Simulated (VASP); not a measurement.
A convergence study with VASP on NiSi2 (fluorite): a few settings are varied, all else stays as given below, so the limit is that of these other settings. The cell's lengths are 1 % over those of the tabulated start and one atom is moved, so it is off equilibrium.

```yaml
crystal:
  lattice:
    - [0.00000, 2.73205, 2.73205]
    - [2.73205, 0.00000, 2.73205]
    - [2.73205, 2.73205, 0.00000]
  atoms:
    - { symbol: Si, position: [0.25000, 0.25000, 0.25000] }
    - { symbol: Si, position: [0.75000, 0.75000, 0.75000] }
    - { symbol: Ni, position: [0.98891, 0.01109, 0.01109] }
```

Computed with PBE GGA, VASP's PBE PAW potentials (set 64) (plane waves; VASP). The last row used: LREAL = Auto, 600 eV cut-off, 8×8×8 Γ-centred mesh, first-order Methfessel-Paxton smearing of 0.10 eV, potentials Si Ni.

| setting | E (eV/atom) | pressure (GPa) | largest force (eV/Å) | plane waves |
|---|---|---|---|---|
| ENCUT = 300, LREAL = .FALSE., PREC = Normal | -5.7798 | -1.27 | 0.541 | 531 |
| ENCUT = 400, LREAL = .FALSE., PREC = Normal | -5.7814 | -1.19 | 0.545 | 754 |
| ENCUT = 500, LREAL = .FALSE., PREC = Normal | -5.7809 | -1.03 | 0.545 | 1056 |
| ENCUT = 600, LREAL = .FALSE., PREC = Normal | -5.7808 | -1.05 | 0.545 | 1380 |
| ENCUT = 300, LREAL = .FALSE., PREC = Accurate | -5.7801 | -1.27 | 0.543 | 531 |
| ENCUT = 400, LREAL = .FALSE., PREC = Accurate | -5.7814 | -1.19 | 0.545 | 754 |
| ENCUT = 500, LREAL = .FALSE., PREC = Accurate | -5.7809 | -1.03 | 0.544 | 1056 |
| ENCUT = 600, LREAL = .FALSE., PREC = Accurate | -5.7808 | -1.05 | 0.545 | 1380 |
| ENCUT = 300, LREAL = Auto, PREC = Normal | -5.7807 | -1.38 | 0.539 | 531 |
| ENCUT = 400, LREAL = Auto, PREC = Normal | (withheld) | -1.19 | (withheld) | 754 |
| ENCUT = 500, LREAL = Auto, PREC = Normal | -5.7812 | -1.02 | 0.544 | 1056 |
| ENCUT = 600, LREAL = Auto, PREC = Normal | -5.7818 | -1.40 | 0.538 | 1380 |
| ENCUT = 300, LREAL = Auto, PREC = Accurate | -5.7803 | -1.30 | 0.546 | 531 |
| ENCUT = 400, LREAL = Auto, PREC = Accurate | -5.7818 | -1.18 | 0.542 | 754 |
| ENCUT = 500, LREAL = Auto, PREC = Accurate | -5.7812 | (withheld) | 0.545 | 1056 |
| ENCUT = 600, LREAL = Auto, PREC = Accurate | -5.7812 | -1.03 | 0.543 | 1380 |

Q: Some entries are withheld; supply them.

A: 
- ENCUT = 400, LREAL = Auto, PREC = Normal, E (eV/atom): -5.7820
- ENCUT = 400, LREAL = Auto, PREC = Normal, largest force (eV/Å): 0.540
- ENCUT = 500, LREAL = Auto, PREC = Accurate, pressure (GPa): -1.04

Left out are rungs that failed or repeat a setting and relaxations that didn't move; long series are thinned to 24 rows.

The compound is NiSi2 in the fluorite structure. The cell was not relaxed at this level, it is distorted from the ideal structure. The run is not spin-polarised, so no magnetic state was tried.
